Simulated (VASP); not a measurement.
Method: PBE GGA, VASP's PBE PAW potentials (set 64) (plane waves; VASP).

A VASP calculation is set up with these files.

KPOINTS:
```
Automatic mesh
0
G
3 3 1
0 0 0
```

INCAR:
```
SYSTEM = AgI(110) slab
PREC = Normal; ENCUT = 400; LREAL = Auto
LASPH = .TRUE.
EDIFF = 1E-6; NELM = 100; NELMIN = 4
ALGO = Normal; LMAXMIX = 4
ISMEAR = 0; SIGMA = 0.05
GGA = PE
LWAVE = .FALSE.; LCHARG = .FALSE.; LORBIT = 11
LVHAR = .TRUE.
DIPOL = 0.5 0.5 0.5
LDIPOL = .TRUE.; IDIPOL = 3
```

File POSCAR:
```
AgI(110) slab
1
    8.1125375830     0.0000000000     0.0000000000
    0.0000000000     7.6539395466     0.0000000000
    0.0000000000     0.0000000000    31.6996697317
Ag I
14 14
Direct
  0.1269576033   0.0170090380   0.2911407877
  0.8730423967   0.5170090380   0.2911407877
  0.6772190081   0.9930830665   0.3493744423
  0.3227809919   0.4930830665   0.3493744423
  0.1676984963   0.9993915629   0.4253584157
  0.8323015037   0.4993915629   0.4253584157
  0.6662164706   0.0002972537   0.5000000000
  0.3337835294   0.5002972537   0.5000000000
  0.1676984963   0.9993915629   0.5746415843
  0.8323015037   0.4993915629   0.5746415843
  0.6772190081   0.9930830665   0.6506255577
  0.3227809919   0.4930830665   0.6506255577
  0.1269576033   0.0170090380   0.7088592123
  0.8730423967   0.5170090380   0.7088592123
  0.1685263797   0.3731961221   0.2722912565
  0.8314736203   0.8731961221   0.2722912565
  0.6593844013   0.3677956353   0.3500897776
  0.3406155987   0.8677956353   0.3500897776
  0.1655919781   0.3744401653   0.4257745353
  0.8344080219   0.8744401653   0.4257745353
  0.6659150517   0.3748715660   0.5000000000
  0.3340849483   0.8748715660   0.5000000000
  0.1655919781   0.3744401653   0.5742254647
  0.8344080219   0.8744401653   0.5742254647
  0.6593844013   0.3677956353   0.6499102224
  0.3406155987   0.8677956353   0.6499102224
  0.1685263797   0.3731961221   0.7277087435
  0.8314736203   0.8731961221   0.7277087435
```

POTCAR, in this order: Ag I (PBE.64 set). Program: vasp_std. Read from the step before: WAVECAR.

Output of the run:

**OUTCAR**
```
 ion  position               nearest neighbor table
   1  0.127  0.017  0.291-  16 2.70  18 2.79  15 2.81
   2  0.873  0.517  0.291-  15 2.70  17 2.79  16 2.81
   3  0.677  0.993  0.349-  17 2.87  20 2.88  18 2.89  16 2.89
   4  0.323  0.493  0.349-  18 2.87  19 2.88  17 2.89  15 2.89
   5  0.168  0.999  0.425-  20 2.87  19 2.87  22 2.89  18 2.95
   6  0.832  0.499  0.425-  19 2.87  20 2.87  21 2.89  17 2.95
   7  0.666  0.000  0.500-  22 2.86  21 2.87  20 2.89  24 2.89
   8  0.334  0.500  0.500-  21 2.86  22 2.87  19 2.89  23 2.89
   9  0.168  0.999  0.575-  24 2.87  23 2.87  22 2.89  26 2.95
  10  0.832  0.499  0.575-  23 2.87  24 2.87  21 2.89  25 2.95
  11  0.677  0.993  0.651-  25 2.87  24 2.88  26 2.89  28 2.89
  12  0.323  0.493  0.651-  26 2.87  23 2.88  25 2.89  27 2.89
  13  0.127  0.017  0.709-  28 2.70  26 2.79  27 2.81
  14  0.873  0.517  0.709-  27 2.70  25 2.79  28 2.81
  15  0.169  0.373  0.272-   2 2.70   1 2.81   4 2.89
  16  0.831  0.873  0.272-   1 2.70   2 2.81   3 2.89
  17  0.659  0.368  0.350-   2 2.79   3 2.87   4 2.89   6 2.95
  18  0.341  0.868  0.350-   1 2.79   4 2.87   3 2.89   5 2.95
  19  0.166  0.374  0.426-   6 2.87   5 2.87   4 2.88   8 2.89
  20  0.834  0.874  0.426-   5 2.87   6 2.87   3 2.88   7 2.89
  21  0.666  0.375  0.500-   8 2.86   7 2.87   6 2.89  10 2.89
  22  0.334  0.875  0.500-   7 2.86   8 2.87   5 2.89   9 2.89
  23  0.166  0.374  0.574-  10 2.87   9 2.87  12 2.88   8 2.89
  24  0.834  0.874  0.574-   9 2.87  10 2.87  11 2.88   7 2.89
  25  0.659  0.368  0.650-  14 2.79  11 2.87  12 2.89  10 2.95
  26  0.341  0.868  0.650-  13 2.79  12 2.87  11 2.89   9 2.95
  27  0.169  0.373  0.728-  14 2.70  13 2.81  12 2.89
  28  0.831  0.873  0.728-  13 2.70  14 2.81  11 2.89
  LATTYP: Found a simple orthorhombic cell.
 ALAT       =     7.6539395466
 B/A-ratio  =     1.0599166003
 C/A-ratio  =     4.1416148558
 Subroutine PRICEL returns:
 Original cell was already a primitive cell.
 Subroutine GETGRP returns: Found  4 space group operations
The static configuration has the point symmetry C_1h.
 The point group associated with its full space group is C_2v.
The dynamic configuration has the point symmetry C_1h.
 Subroutine INISYM returns: Found  4 space group operations
...
```

**OSZICAR**
```
       N       E                     dE             d eps       ncg     rms          rms(c)
DAV:   1    -0.663752008074E+02   -0.66375E+02   -0.79948E-07   906   0.871E-04    0.353E-04
DAV:   2    -0.663752008209E+02   -0.13468E-07   -0.41344E-08   848   0.382E-04    0.137E-04
DAV:   3    -0.663752008214E+02   -0.55661E-09   -0.59986E-09   721   0.162E-04    0.119E-04
DAV:   4    -0.663752008147E+02    0.67266E-08    0.59966E-10   696   0.150E-04
   1 F= -.66375201E+02 E0= -.66375201E+02  d E =-.494069E-14
```

**OUTCAR**
```
------------------------ aborting loop because EDIFF is reached ----------------------------------------
  FORCE on cell =-STRESS in cart. coord.  units (eV):
  Direction    XX          YY          ZZ          XY          YZ          ZX
  --------------------------------------------------------------------------------------
  Total       -0.2342833     -1.9140934     -4.5017649      0.0000000      0.0000000      0.0000000
  in kB       -0.1907021     -1.5580351     -3.6643497      0.0000000      0.0000000      0.0000000
  external PRESSURE =      -1.8043623 kB  Pullay stress =       0.0000000 kB
  volume of cell :     1968.32
      direct lattice vectors                 reciprocal lattice vectors
     8.112537583  0.000000000  0.000000000     0.123265993  0.000000000  0.000000000
     0.000000000  7.653939547  0.000000000     0.000000000  0.130651672  0.000000000
     0.000000000  0.000000000 31.699669732     0.000000000  0.000000000  0.031546070
  FREE ENERGIE OF THE ION-ELECTRON SYSTEM (eV)
  ---------------------------------------------------
  free  energy   TOTEN  =       -66.3752008147 eV

  energy  without entropy=      -66.3752008147  energy(sigma->0) =      -66.37520081

 total charge

# of ion       s       p       d       tot
------------------------------------------
    1        0.316   0.193   9.296   9.805
    2        0.316   0.193   9.296   9.805
    3        0.281   0.188   9.304   9.773
    4        0.281   0.188   9.304   9.773
    5        0.279   0.186   9.305   9.770
    6        0.279   0.186   9.305   9.770
    7        0.284   0.193   9.303   9.780
    8        0.284   0.193   9.303   9.780
    9        0.279   0.186   9.305   9.770
   10        0.279   0.186   9.305   9.770
   11        0.281   0.188   9.304   9.773
   12        0.281   0.188   9.304   9.773
   13        0.316   0.193   9.296   9.805
   14        0.316   0.193   9.296   9.805
   15        1.500   2.756   0.026   4.282
   16        1.500   2.756   0.026   4.282
   17        1.499   2.749   0.028   4.276
   18        1.499   2.749   0.028   4.276
   19        1.499   2.749   0.028   4.276
   20        1.499   2.749   0.028   4.276
   21        1.499   2.750   0.028   4.277
   22        1.499   2.750   0.028   4.277
   23        1.499   2.749   0.028   4.276
   24        1.499   2.749   0.028   4.276
   25        1.499   2.749   0.028   4.276
   26        1.499   2.749   0.028   4.276
   27        1.500   2.756   0.026   4.282
   28        1.500   2.756   0.026   4.282
--------------------------------------------------
tot         25.066  41.170 130.611 196.847
```
(Selected blocks of OUTCAR.)

OUTCAR:
```
 val. band max:       -1.4930310968   @ k =   0.0000   0.0000   0.0000

 cond. band min:       0.1687578303   @ k =   0.0000   0.0000   0.0000


 Fermi energy:        -1.2323550277

 k-point     1 :       0.0000    0.0000    0.0000
  band No.  band energies     occupation
      1     -13.8865      2.00000
      2     -13.7977      2.00000
      3     -13.7116      2.00000
      4     -13.6631      2.00000
      5     -13.6576      2.00000
      6     -13.6384      2.00000
      7     -13.6199      2.00000
      8     -13.6187      2.00000
      9     -13.6100      2.00000
     10     -13.6054      2.00000
     11     -13.3959      2.00000
     12     -13.3958      2.00000
     13     -13.3139      2.00000
     14     -13.3138      2.00000
     15      -5.3904      2.00000
     16      -5.3604      2.00000
     17      -5.3214      2.00000
     18      -5.3044      2.00000
     19      -5.2935      2.00000
     20      -5.2786      2.00000
     21      -5.2697      2.00000
     22      -5.2630      2.00000
     23      -5.2622      2.00000
     24      -5.2398      2.00000
     25      -5.2354      2.00000
     26      -5.2290      2.00000
     27      -5.2237      2.00000
     28      -5.1864      2.00000
     29      -5.1510      2.00000
     30      -5.1447      2.00000
     31      -5.1428      2.00000
     32      -5.1014      2.00000
     33      -5.0945      2.00000
     34      -5.0769      2.00000
     35      -5.0678      2.00000
     36      -5.0488      2.00000
     37      -5.0237      2.00000
     38      -4.9996      2.00000
     39      -4.9986      2.00000
     40      -4.9644      2.00000
     41      -4.9634      2.00000
     42      -4.9522      2.00000
     43      -4.9512      2.00000
     44      -4.9107      2.00000
     45      -4.9023      2.00000
     46      -4.8881      2.00000
     47      -4.8779      2.00000
     48      -4.8669      2.00000
     49      -4.8474      2.00000
     50      -4.8431      2.00000
     51      -4.7023      2.00000
...
```

The run did not end as a converged relaxation.  Unless said otherwise, spin-orbit coupling is left out, though it shifts the bands of the heavy elements here.

The cell is a thin slab with vacuum, built from AgI (wurtzite): (110) face.
